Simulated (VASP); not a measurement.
# HgTe in VASP: how settings move the PBE single point

Aim: see what changed inputs do to the PBE single point of zincblende HgTe.

The runs shown are made with VASP 6.6.1. PAW datasets, plane waves. Spin-unpolarised throughout; all numbers are computed.

### Step 1. Starting point

The cell comes from an earlier relaxation with r2SCAN in another program.

It is cubic, F-43m (No. 216); conventional cell a = 6.578 Å, 35.58 Å³ an atom. Near Hg stand 4 Te at 2.85 Å; near Te stand 4 Hg at 2.85 Å.

As a file:

```cif
data_structure
_symmetry_space_group_name_H-M 'P 1'
_symmetry_Int_Tables_number 1
_cell_length_a 4.6516
_cell_length_b 4.6516
_cell_length_c 4.6516
_cell_angle_alpha 60.000
_cell_angle_beta 60.000
_cell_angle_gamma 60.000
_cell_volume 71.17
loop_
_atom_site_label
_atom_site_type_symbol
_atom_site_fract_x
_atom_site_fract_y
_atom_site_fract_z
_atom_site_occupancy
Hg1 Hg 0.00000 0.00000 0.00000 1
Te1 Te 0.25000 0.25000 0.25000 1
```

### Step 2. The reference run

The input, INCAR:

```
ENCUT = 520.000000
SIGMA = 0.020000
EDIFF = 1.00e-07
GGA = PE
PREC = Accurate
IBRION = -1
ISIF = 2
ISMEAR = -1
NBANDS = 16
NELM = 120
NSW = 0
LASPH = .TRUE.
LCHARG = .TRUE.
LELF = .TRUE.
LWAVE = .FALSE.
LREAL = .FALSE.
```

The input, KPOINTS:

```
KPOINTS created by Atomic Simulation Environment
0
Gamma
6 6 6
0 0 0
```

The input, POSCAR:

```
Hg Te
 1.0000000000000000
     0.0000000000000000    3.2891578862915543    3.2891578862915543
     3.2891578862915543    0.0000000000000000    3.2891578862915543
     3.2891578862915543    3.2891578862915543    0.0000000000000000
 Hg  Te
   1   1
Cartesian
  0.0000000000000000  0.0000000000000000  0.0000000000000000
  1.6445789431457767  1.6445789431457767  1.6445789431457767
```

A file KPOINTS_OPT adds named points for the levels; it doesn't enter the self-consistent loop.

Potentials: the recommended PBE PAW datasets, 18 valence electrons.

Command:

```bash
$ mpirun -np 1 vasp_std
```

The closing lines of the self-consistent loop in OSZICAR:

```text
DAV:  11    -0.363064321761E+01   -0.14796E-04   -0.29515E-05   608   0.383E-02    0.268E-02
DAV:  12    -0.363064197392E+01    0.12437E-05   -0.33470E-06   584   0.129E-02    0.165E-02
DAV:  13    -0.363064191840E+01    0.55519E-07   -0.40512E-07   656   0.317E-03
   1 F= -.36306419E+01 E0= -.36304651E+01  d E =-.353671E-03
```

Wall time 18 s (1 MPI rank of Intel Xeon Platinum 8488C, shared host); peak memory 0.22 GiB.

It gives: energy (σ→0) -3.6305 eV, pressure 1.33 GPa, gap on the mesh 0.00 eV.

### Step 3. Variant 1

Edit INCAR of step 2 so:

```diff
@@ -12,5 +12,10 @@
 LASPH = .TRUE.
-LCHARG = .TRUE.
-LELF = .TRUE.
+LCHARG = .FALSE.
 LWAVE = .FALSE.
-LREAL = .FALSE.
+LDAU = .TRUE.
+LDAUTYPE = 2
+LDAUL = 2 -1
+LDAUU = 4.0 0
+LDAUJ = 0 0
+LMAXMIX = 4
+LREAL = Auto
```

KPOINTS is that of step 2.

POSCAR is that of step 2.

Command:

```bash
$ mpirun -np 1 vasp_std
```

Printed to the terminal (iteration lines stand in OSZICAR):

```text
POSCAR found type information on POSCAR HgTe
 POSCAR found :  2 types and       2 ions
 -----------------------------------------------------------------------------
|                                                                             |
|                                                                             |
|     You have a (more or less) 'small supercell' and for smaller cells       |
|     it is recommended to use the reciprocal-space projection scheme!        |
|     The real-space optimization is not efficient for small cells and it     |
|     is also less accurate ...                                               |
|     Therefore, set LREAL=.FALSE. in the INCAR file.                         |
|                                                                             |
 -----------------------------------------------------------------------------

 LDA part: xc-table for (Slater+PW92), standard interpolation
 POSCAR, INCAR and KPOINTS ok, starting setup
 FFT: planning ... GRIDC
 FFT: planning ... GRID_SOFT
 FFT: planning ... GRID
 WAVECAR not read
 entering main loop
```

OSZICAR:

```text
N       E                     dE             d eps       ncg     rms          rms(c)
DAV:   1     0.107037135034E+03    0.10704E+03   -0.79890E+03   512   0.960E+02
DAV:   2     0.115556169099E+01   -0.10588E+03   -0.10067E+03   624   0.222E+02
DAV:   3    -0.285323939766E+01   -0.40088E+01   -0.40030E+01   600   0.471E+01
DAV:   4    -0.289147584143E+01   -0.38236E-01   -0.38235E-01   816   0.425E+00
DAV:   5    -0.289156352764E+01   -0.87686E-04   -0.87686E-04   624   0.185E-01    0.827E+00
DAV:   6    -0.273707710513E+01    0.15449E+00   -0.35193E-01   576   0.688E+00    0.565E+00
DAV:   7    -0.274163524586E+01   -0.45581E-02   -0.98783E-02   568   0.214E+00    0.174E+00
DAV:   8    -0.274271112691E+01   -0.10759E-02   -0.14436E-02   576   0.133E+00    0.540E-01
DAV:   9    -0.274309869398E+01   -0.38757E-03   -0.87050E-04   624   0.276E-01    0.150E-01
DAV:  10    -0.274315272939E+01   -0.54035E-04   -0.11846E-04   608   0.116E-01    0.449E-02
DAV:  11    -0.274317080540E+01   -0.18076E-04   -0.34232E-05   592   0.493E-02    0.247E-02
DAV:  12    -0.274317071291E+01    0.92492E-07   -0.23187E-06   640   0.131E-02    0.461E-03
DAV:  13    -0.274317112750E+01   -0.41459E-06   -0.18616E-06   568   0.691E-03    0.873E-03
DAV:  14    -0.274317118508E+01   -0.57583E-07   -0.51497E-08   520   0.196E-03
   1 F= -.27431712E+01 E0= -.27429943E+01  d E =-.353778E-03
```

From OUTCAR:

```text
k-points           NKPTS =     16   k-points in BZ     NKDIM =     16   number of bands    NBANDS=     16

   NELECT =      18.0000    total number of electrons

   dimension x,y,z NGX =    36 NGY =   36 NGZ =   36
   dimension x,y,z NGXF=    72 NGYF=   72 NGZF=   72

  energy-cutoff  :      520.00
  volume of cell :       71.17
      direct lattice vectors                 reciprocal lattice vectors
     0.000000000  3.289157886  3.289157886    -0.152014594  0.152014594  0.152014594
     3.289157886  0.000000000  3.289157886     0.152014594 -0.152014594  0.152014594
     3.289157886  3.289157886  0.000000000     0.152014594  0.152014594 -0.152014594

 k-points in reciprocal lattice and weights: KPOINTS created by Atomic Simulation Env
   0.00000000  0.00000000  0.00000000       0.005
   0.16666667  0.00000000  0.00000000       0.037
   0.33333333  0.00000000  0.00000000       0.037
   0.50000000  0.00000000  0.00000000       0.019
   0.16666667  0.16666667  0.00000000       0.028
   0.33333333  0.16666667  0.00000000       0.111
   0.50000000  0.16666667  0.00000000       0.111
  -0.33333333  0.16666667  0.00000000       0.111
[... 8 more k-points ...]

 E-fermi :   2.3913

 k-point     1 :       0.0000    0.0000    0.0000
  band No.  band energies     occupation
      1      -9.0320      2.00000
      2      -6.0340      2.00000
      3      -6.0340      2.00000
      4      -6.0340      2.00000
      5      -5.6520      2.00000
      6      -5.6520      2.00000
      7       1.7953      2.00000
      8       2.3775      1.33338
      9       2.3775      1.33338
     10       2.3775      1.33338
     11       6.9440      0.00000
     12       6.9440      0.00000
     13       6.9440      0.00000
     14       9.0572      0.00000
     15      11.7999      0.00000
     16      11.7999      0.00000

 k-point     2 :       0.1667    0.0000    0.0000
  band No.  band energies     occupation
      1      -8.9403      2.00000
      2      -6.0091      2.00000
      3      -6.0091      2.00000
      4      -5.9336      2.00000
      5      -5.6538      2.00000
      6      -5.6538      2.00000
      7       0.1633      2.00000
      8       2.1438      1.99999
      9       2.1438      1.99999
     10       3.3213      0.00000
     11       6.8937      0.00000
     12       7.2742      0.00000
     13       7.2742      0.00000
     14      10.3293      0.00000
     15      10.9379      0.00000
     16      10.9379      0.00000

 k-point     3 :       0.3333    0.0000    0.0000
  band No.  band energies     occupation
      1      -8.7614      2.00000
      2      -5.9650      2.00000
      3      -5.9650      2.00000
      4      -5.6495      2.00000
      5      -5.6495      2.00000
      6      -5.5880      2.00000
      7      -1.6504      2.00000
      8       1.7474      2.00000
      9       1.7474      2.00000
     10       3.3923      0.00000
     11       7.6031      0.00000
     12       7.6031      0.00000
     13       8.2942      0.00000
     14      10.1676      0.00000
     15      11.2664      0.00000
     16      11.2664      0.00000

[... the tables of k-points 4 to 16 left out ...]

  Total        0.5382802      0.5382802      0.5382802     -0.0000000     -0.0000000      0.0000000
  in kB       12.1181086     12.1181086     12.1181086     -0.0000000     -0.0000000      0.0000000
  external PRESSURE =      12.1181086 kB  Pullay stress =       0.0000000 kB

 POSITION                                       TOTAL-FORCE (eV/Angst)
 -----------------------------------------------------------------------------------
      0.00000      0.00000      0.00000        -0.000000      0.000000      0.000000
      1.64458      1.64458      1.64458         0.000000     -0.000000     -0.000000
 -----------------------------------------------------------------------------------
    total drift:                               -0.000000     -0.000000     -0.000000

  FREE ENERGIE OF THE ION-ELECTRON SYSTEM (eV)
  ---------------------------------------------------
  free  energy   TOTEN  =        -2.7431711851 eV

  energy  without entropy=       -2.7428174074  energy(sigma->0) =       -2.74299430
```

Wall time 25 s (1 MPI rank of Intel Xeon Platinum 8488C, shared host); peak memory 0.21 GiB.

Changed: LDAU = .TRUE., LDAUTYPE = 2, LDAUL = 2 -1, LDAUU = 4.0 0, LDAUJ = 0 0, LMAXMIX = 4, LREAL = Auto. VASP runs to the end. Its total energy is on another scale than the reference's.

### Step 4. Variant 2

The input, INCAR:

```
ENCUT = 520.000000
EDIFF = 1.00e-07
PREC = Accurate
IBRION = -1
ISIF = 2
NBANDS = 16
NSW = 0
LASPH = .TRUE.
LCHARG = .FALSE.
LWAVE = .FALSE.
LREAL = .FALSE.
ISMEAR = 1
SIGMA = 0.05
GGA = RE
NELM = 95
```

KPOINTS is that of step 2.

POSCAR is that of step 2.

Command:

```bash
$ mpirun -np 1 vasp_std
```

Standard output, without the iteration lines:

```text
POSCAR found type information on POSCAR HgTe
 POSCAR found :  2 types and       2 ions
 -----------------------------------------------------------------------------
|                                                                             |
|                                                                             |
|     You enforced a specific xc type in the INCAR file but a different       |
|     I HOPE YOU KNOW WHAT YOU ARE DOING!                                     |
|                                                                             |
 -----------------------------------------------------------------------------

 LDA part: xc-table for (Slater+PW92), standard interpolation
 POSCAR, INCAR and KPOINTS ok, starting setup
 FFT: planning ... GRIDC
 FFT: planning ... GRID_SOFT
 FFT: planning ... GRID
 WAVECAR not read
 entering main loop
```

OSZICAR:

```text
N       E                     dE             d eps       ncg     rms          rms(c)
DAV:   1     0.106018319115E+03    0.10602E+03   -0.78650E+03   512   0.960E+02
DAV:   2     0.630023119204E+00   -0.10539E+03   -0.98390E+02   600   0.226E+02
DAV:   3    -0.314131725587E+01   -0.37713E+01   -0.37618E+01   616   0.442E+01
DAV:   4    -0.317846941262E+01   -0.37152E-01   -0.37150E-01   784   0.395E+00
DAV:   5    -0.317856821167E+01   -0.98799E-04   -0.98799E-04   656   0.194E-01    0.688E+00
DAV:   6    -0.299314638276E+01    0.18542E+00   -0.36166E-01   584   0.774E+00    0.546E+00
DAV:   7    -0.298854449466E+01    0.46019E-02   -0.94039E-02   568   0.204E+00    0.206E+00
DAV:   8    -0.298912150617E+01   -0.57701E-03   -0.10099E-02   608   0.112E+00    0.463E-01
DAV:   9    -0.298944252503E+01   -0.32102E-03   -0.88518E-04   592   0.323E-01    0.115E-01
DAV:  10    -0.298953201224E+01   -0.89487E-04   -0.12551E-04   624   0.940E-02    0.476E-02
DAV:  11    -0.298958122421E+01   -0.49212E-04   -0.10469E-04   560   0.671E-02    0.423E-02
DAV:  12    -0.298957913533E+01    0.20889E-05   -0.50598E-06   624   0.193E-02    0.232E-02
DAV:  13    -0.298957914861E+01   -0.13287E-07   -0.21184E-06   584   0.766E-03    0.640E-03
DAV:  14    -0.298957933541E+01   -0.18680E-06   -0.54844E-07   600   0.631E-03    0.633E-03
DAV:  15    -0.298957942902E+01   -0.93605E-07   -0.61411E-08   480   0.216E-03
   1 F= -.29895794E+01 E0= -.29895218E+01  d E =-.172851E-03
```

Parts of OUTCAR:

```text
k-points           NKPTS =     16   k-points in BZ     NKDIM =     16   number of bands    NBANDS=     16

   NELECT =      18.0000    total number of electrons

   dimension x,y,z NGX =    36 NGY =   36 NGZ =   36
   dimension x,y,z NGXF=    72 NGYF=   72 NGZF=   72

  energy-cutoff  :      520.00
  volume of cell :       71.17
      direct lattice vectors                 reciprocal lattice vectors
     0.000000000  3.289157886  3.289157886    -0.152014594  0.152014594  0.152014594
     3.289157886  0.000000000  3.289157886     0.152014594 -0.152014594  0.152014594
     3.289157886  3.289157886  0.000000000     0.152014594  0.152014594 -0.152014594

 k-points in reciprocal lattice and weights: KPOINTS created by Atomic Simulation Env
   0.00000000  0.00000000  0.00000000       0.005
   0.16666667  0.00000000  0.00000000       0.037
   0.33333333  0.00000000  0.00000000       0.037
   0.50000000  0.00000000  0.00000000       0.019
   0.16666667  0.16666667  0.00000000       0.028
   0.33333333  0.16666667  0.00000000       0.111
   0.50000000  0.16666667  0.00000000       0.111
  -0.33333333  0.16666667  0.00000000       0.111
[... 8 more k-points ...]

 E-fermi :   2.6542

 k-point     1 :       0.0000    0.0000    0.0000
  band No.  band energies     occupation
      1      -8.9482      2.00000
      2      -4.4237      2.00000
      3      -4.4237      2.00000
      4      -4.4237      2.00000
      5      -3.9590      2.00000
      6      -3.9590      2.00000
      7       1.8650      2.00000
      8       2.6442      1.33333
      9       2.6442      1.33333
     10       2.6442      1.33333
     11       7.0001      0.00000
     12       7.0001      0.00000
     13       7.0001      0.00000
     14       9.3665      0.00000
     15      12.1280      0.00000
     16      12.1280      0.00000

 k-point     2 :       0.1667    0.0000    0.0000
  band No.  band energies     occupation
      1      -8.8303      2.00000
      2      -4.3919      2.00000
      3      -4.3919      2.00000
      4      -4.3640      2.00000
      5      -3.9610      2.00000
      6      -3.9610      2.00000
      7       0.3632      2.00000
      8       2.3884      2.00000
      9       2.3884      2.00000
     10       3.4326     -0.00000
     11       7.0682      0.00000
     12       7.3445      0.00000
     13       7.3445      0.00000
     14      10.5838      0.00000
     15      11.2780      0.00000
     16      11.2780      0.00000

 k-point     3 :       0.3333    0.0000    0.0000
  band No.  band energies     occupation
      1      -8.5787      2.00000
      2      -4.3364      2.00000
      3      -4.3364      2.00000
      4      -4.0875      2.00000
      5      -3.9527      2.00000
      6      -3.9527      2.00000
      7      -1.4506      2.00000
      8       1.9545      2.00000
      9       1.9545      2.00000
     10       3.4951     -0.00000
     11       7.7308      0.00000
     12       7.7308      0.00000
     13       8.5187      0.00000
     14      10.4966      0.00000
     15      11.5577      0.00000
     16      11.5577      0.00000

[... the tables of k-points 4 to 16 left out ...]

  Total        1.1061079      1.1061079      1.1061079     -0.0000000     -0.0000000      0.0000000
  in kB       24.9014098     24.9014098     24.9014098     -0.0000000     -0.0000000      0.0000000
  external PRESSURE =      24.9014098 kB  Pullay stress =       0.0000000 kB

 POSITION                                       TOTAL-FORCE (eV/Angst)
 -----------------------------------------------------------------------------------
      0.00000      0.00000      0.00000         0.000000      0.000000      0.000000
      1.64458      1.64458      1.64458        -0.000000     -0.000000     -0.000000
 -----------------------------------------------------------------------------------
    total drift:                               -0.000000     -0.000000     -0.000000

  FREE ENERGIE OF THE ION-ELECTRON SYSTEM (eV)
  ---------------------------------------------------
  free  energy   TOTEN  =        -2.9895794290 eV

  energy  without entropy=       -2.9894065776  energy(sigma->0) =       -2.98952181
```

Run time: 17 s. Hardware: 1 MPI rank of Intel Xeon Platinum 8488C, shared host; peak memory 0.21 GiB.

Changed: ISMEAR = 1, SIGMA = 0.05, GGA = RE, NELM = 95. VASP runs to the end. Its total energy is on another scale than the reference's; the pressure goes from 1.3 to 2.5 GPa. The functional is now revPBE, on datasets made with PBE.

(Continued in part 2 of 2.)
